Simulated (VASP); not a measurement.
# Sb2Os (Immm) in VASP: single point with r2SCAN

Aim: the single point of Sb2Os with r2SCAN.

Program: VASP 6.6.1. These are calculated values, not measurements. Logs are shortened: lines on timing, memory, paths and dates and some standing lists are left out, and cuts for length are marked.

### Step 1. The cell of the first run

The structure is orthorhombic, space group Immm (No. 71). The conventional cell has a = 3.563 Å, b = 3.581 Å, c = 8.744 Å, α = 90.00°, β = 90.00°, γ = 90.00°. Sb (site symmetry mm2) has 9 Sb at 2.82 to 3.58 Å and 5 Os at 2.89 to 2.96 Å within 3.7 Å. Within 3.8 Å of Os (site symmetry mmm) lie 10 Sb at 2.89 to 2.96 Å and 4 Os at 3.56 to 3.58 Å.

### Step 2. Single point, r2SCAN

POSCAR reads:

```
Sb2Os
1.0
    0.0000000000      3.5810740400      0.0000000000
    3.5628501800      0.0000000000      0.0000000000
    1.7814250900      1.7905375200     -4.3721230900
Sb Os
2 1
Direct
    0.3390000000      0.3390000000      0.3220000000
    0.6610000000      0.6610000000      0.6780000000
    0.0000000000      0.0000000000      0.0000000000
```

INCAR.step1 reads:

```
SYSTEM = Sb2Os
PREC = Accurate
ENCUT = 660
ISMEAR = -1
SIGMA = 0.1
LREAL = .FALSE.
LASPH = .TRUE.
NELM = 120
NBANDS = 16
GGA = PE
ALGO = Normal
EDIFF = 1E-5
LWAVE = .TRUE.
LCHARG = .FALSE.
GGA_COMPAT = .FALSE.
```

INCAR.step2 reads:

```
SYSTEM = Sb2Os
PREC = Accurate
ENCUT = 660
EDIFF = 1E-6
ISMEAR = -1
SIGMA = 0.1
LREAL = .FALSE.
LASPH = .TRUE.
NELM = 120
ALGO = Normal
ISIF = 2
LWAVE = .FALSE.
LCHARG = .FALSE.
METAGGA = R2SCAN
LMIXTAU = .TRUE.
NBANDS = 16
ISTART = 1
GGA_COMPAT = .FALSE.
```

KPOINTS reads:

```
regular mesh
0
G
  10 10 10
  0 0 0
```

Potentials or basis: VASP PAW PBE potentials, release 64 (Sb, Os).

Launch:

```sh
cat potpaw_PBE.64/Sb/POTCAR potpaw_PBE.64/Os/POTCAR > POTCAR
cp INCAR.step1 INCAR
mpirun -np 1 vasp_std > vasp.out
cp INCAR.step2 INCAR
mpirun -np 1 vasp_std > vasp.out
```

OUTCAR:

```text
SYSTEM = Sb2Os
   PREC = Accurate
   ENCUT = 660
   EDIFF = 1E-6
   ISMEAR = -1
   LREAL = .FALSE.
   LASPH = .TRUE.
   NELM = 120
   ISIF = 2
   METAGGA = R2SCAN
   ISTART = 1

 ion  position               nearest neighbor table
   1  0.339  0.339  0.322-   2 2.82   3 2.89   3 2.89   3 2.89   3 2.89   3 2.96   2 2.97   2 2.97
                             2 2.97   2 2.97
   2  0.661  0.661  0.678-   1 2.82   3 2.89   3 2.89   3 2.89   3 2.89   3 2.96   1 2.97   1 2.97
                             1 2.97   1 2.97
   3  0.000  0.000  0.000-   2 2.89   2 2.89   1 2.89   1 2.89   2 2.89   1 2.89   2 2.89   1 2.89
                             1 2.96   2 2.96

  LATTYP: Found a body centered orthorhombic cell.
 ALAT       =     3.5628501800
 B/A-ratio  =     1.0051149667
 C/A-ratio  =     2.4542839969

  Lattice vectors:

 A1 = (  -1.7814250900,   1.7905365200,   4.3721230900)
 A2 = (   1.7814250900,  -1.7905375200,   4.3721230900)
 A3 = (   1.7814250900,   1.7905375200,  -4.3721230900)

Analysis of symmetry for initial positions (statically):
=====================================================================
 Subroutine PRICEL returns:
 Original cell was already a primitive cell.

 Routine SETGRP: Setting up the symmetry group for a
 body centered orthorhombic supercell.

 Subroutine GETGRP returns: Found  8 space group operations
 (whereof  8 operations were pure point group operations)
 out of a pool of  8 trial point group operations.

The static configuration has the point symmetry D_2h.

Analysis of symmetry for dynamics (positions and initial velocities):
=====================================================================
 Subroutine PRICEL returns:
 Original cell was already a primitive cell.

 Routine SETGRP: Setting up the symmetry group for a
 body centered orthorhombic supercell.

 Subroutine GETGRP returns: Found  8 space group operations
 (whereof  8 operations were pure point group operations)
 out of a pool of  8 trial point group operations.

The dynamic configuration has the point symmetry D_2h.

 Subroutine INISYM returns: Found  8 space group operations
 (whereof  8 operations are pure point group operations),
 and found     1 'primitive' translations

----------------------------------------------------------------------------------------

[... 92 lines left out ...]
   ENCUT  =  660.0 eV  48.51 Ry    6.96 a.u.   7.50  7.46 10.58*2*pi/ulx,y,z
   NELM   =    120;   NELMIN=  2; NELMDL=  0     # of ELM steps
   EDIFF  = 0.1E-05   stopping-criterion for ELM
   LREAL  =      F    real-space projection
   EDIFFG = 0.1E-04   stopping-criterion for IOM
   NSW    =      0    number of steps for IOM
   IBRION =     -1    ionic relax: 0-MD 1-quasi-New 2-CG
   NFREE  =      0    steps in history (QN), initial steepest desc. (CG)
   ISIF   =      2    stress and relaxation
   ISYM   =      2    0-nonsym 1-usesym 2-fastsym
   POTIM  = 0.5000    time-step for ionic-motion
   TEBEG  =    0.0;   TEEND  =   0.0 temperature during run
   PSTRESS=    0.0 pullay stress
   NELECT =      18.0000    total number of electrons
   NUPDOWN=      -1.0000    fix difference up-down
   EMIN   =  10.00;   EMAX   =-10.00  energy-range for DOS
   EFERMI =   0.00;   METHOD = LEGACY
   ISMEAR =    -1;   SIGMA  =   0.10  broadening in eV -4-tet -1-fermi 0-gaus
   EFERMI_NEDOS =   21; number of points for ismear=-14 and -15
   IALGO  =     38    algorithm
   IMIX   =      4    mixing-type and parameters
     AMIX     =   0.40;   BMIX     =  1.00
     AMIX_MAG =   1.60;   BMIX_MAG =  1.00
  volume/ion in A,a.u.               =      18.59       125.48
  Fermi-wavevector in a.u.,A,eV,Ry     =   1.122875  2.121925 17.154869  1.260847
  Thomas-Fermi vector in A             =   2.259537
   LORBIT       =      0    0 simple, 1 ext, 2 COOP (PROOUT), +10 PAW based schemes
   METAGGA = R2SCAN    functional components
   LHFCALC =     F    Hartree Fock is set to
   AEXX    =    0.0000 exact exchange contribution
   IVDW    =     0    specifies the selected vdW correction
   LEPSILON=     F    determine dielectric tensor
   LRPA    =     F    only Hartree local field effects (RPA)
 non-spin polarized calculation
  energy-cutoff  :      660.00
  volume of cell :       55.78
 maximum number of plane-waves:      2174
   NGX = 15   NGY = 15   NGZ = 21

 number of electron      18.0000000 magnetization

 Free energy of the ion-electron system (eV)
  ---------------------------------------------------
  ext. energy  EPLUGINS =         0.00000000
  ---------------------------------------------------
  free energy    TOTEN  =      -101.27985025 eV

  energy without entropy =     -101.23030070  energy(sigma->0) =     -101.25507547

 E-fermi :  11.7094     XC(G=0): -12.8577

 val. band max:       11.6918824861   @ k =  -0.1000  -0.4000   0.2000
 cond. band min:      11.7313079121   @ k =  -0.4000  -0.1000   0.2000
 fundamental gap:      0.0394254260
 Fermi energy:        11.7094056340

 k-point     1 :       0.0000    0.0000    0.0000
  band No.  band energies     occupation
      1      -4.0487      2.00000
      2       4.1389      2.00000
      3       4.6978      2.00000
      4       7.3956      2.00000
      5       7.4731      2.00000
      6       8.1201      2.00000
[... 433 lines left out ...]
      3       4.8571      2.00000
      4       5.9133      2.00000
      5       7.1408      2.00000
      6       7.9457      2.00000
[... 8 lines left out ...]
     15      20.3669      0.00000
     16      20.8848      0.00000

 [... further k-points ...]

------------------------ aborting loop because EDIFF is reached ----------------------------------------

  FORCE on cell =-STRESS in cart. coord.  units (eV):
  Direction    XX          YY          ZZ          XY          YZ          ZX
  --------------------------------------------------------------------------------------
  -------------------------------------------------------------------------------------
  Total        6.6834346      6.8483608      4.9875494      0.0000000     -0.0000006      0.0000000
  in kB      191.9583654    196.6952949    143.2499737      0.0000000     -0.0000164      0.0000000
  external PRESSURE =     177.3012113 kB  Pullay stress =       0.0000000 kB

 VOLUME and BASIS-vectors are now :
 -----------------------------------------------------------------------------
  energy-cutoff  :      660.00
  volume of cell :       55.78
      direct lattice vectors                 reciprocal lattice vectors
     0.000000000  3.581074040  0.000000000     0.000000000  0.279245832  0.114360948
     3.562850180  0.000000000  0.000000000     0.280674165  0.000000000  0.114360916
     1.781425090  1.790537520 -4.372123090     0.000000000  0.000000000 -0.228721831

 POSITION                                       TOTAL-FORCE (eV/Angst)
 -----------------------------------------------------------------------------------
      1.78143      1.79054     -1.40782        -0.000000     -0.000000      0.797147
      3.56285      3.58107     -2.96430        -0.000000      0.000000     -0.797147
      0.00000      0.00000      0.00000         0.000000      0.000000      0.000000
 -----------------------------------------------------------------------------------
    total drift:                               -0.000000      0.000000      0.000000

  FREE ENERGIE OF THE ION-ELECTRON SYSTEM (eV)
  ---------------------------------------------------
  free  energy   TOTEN  =      -101.2798502528 eV

  energy  without entropy=     -101.2303006959  energy(sigma->0) =     -101.25507547
```

OUTCAR.step1:

```text
SYSTEM = Sb2Os
   PREC = Accurate
   ENCUT = 660
   ISMEAR = -1
   LREAL = .FALSE.
   LASPH = .TRUE.
[... 684 lines left out ...]
      1.78143      1.79054     -1.40782        -0.000000     -0.000000      0.650181
      3.56285      3.58107     -2.96430         0.000000      0.000000     -0.650181
      0.00000      0.00000      0.00000         0.000000      0.000000      0.000000
 -----------------------------------------------------------------------------------
    total drift:                                0.000000      0.000000      0.000000

  FREE ENERGIE OF THE ION-ELECTRON SYSTEM (eV)
  ---------------------------------------------------
  free  energy   TOTEN  =       -16.6092687913 eV

  energy  without entropy=      -16.5453533317  energy(sigma->0) =      -16.57731106
```

Wall time 14 min (1 thread of Intel Xeon 8259CL, shared host); peak memory 0.37 GiB.

What came out:

```
Free energy            : -101.2799 eV
Pressure               : 17.7 GPa
Largest force          : 0.797 eV/Å
Band gap on the k mesh : zero (bands 9 and 10 overlap by 2.11 eV)
```

Forces on the atoms (eV/Å):
```
Sb   0.000  0.000  0.797
Sb   0.000  0.000 -0.797
Os   0.000  0.000  0.000
```

Levels at points of the mesh, in eV from the Fermi level:
```csv
k point,band 6,band 7,band 8,band 9,band 10,band 11,band 12,band 13
"(0.00, 0.00, 0.00)",-3.59,-1.44,-0.08,0.59,0.98,1.08,2.05,2.08
"(0.50, 0.00, 0.00)",-3.66,-1.97,-0.55,0.07,1.05,1.55,3.37,3.83
"(0.00, 0.50, 0.00)",-3.65,-2.00,-0.49,0.07,0.97,1.51,3.33,3.78
"(0.50, 0.50, 0.00)",-4.13,-3.37,-0.37,-0.31,0.59,0.66,0.80,3.10
"(0.00, 0.00, 0.50)",-3.05,-2.40,-2.36,-1.43,0.15,2.30,4.76,5.33
```

Caveat: the stress differs along the axes, from 14 to 20 GPa; the PAW data sets were made with another functional, which shifts forces and pressure a little; spin-orbit coupling is left out, which moves the levels of the heavy elements.

The gap in the log of VASP goes by the Fermi energy; the results here count the filled bands.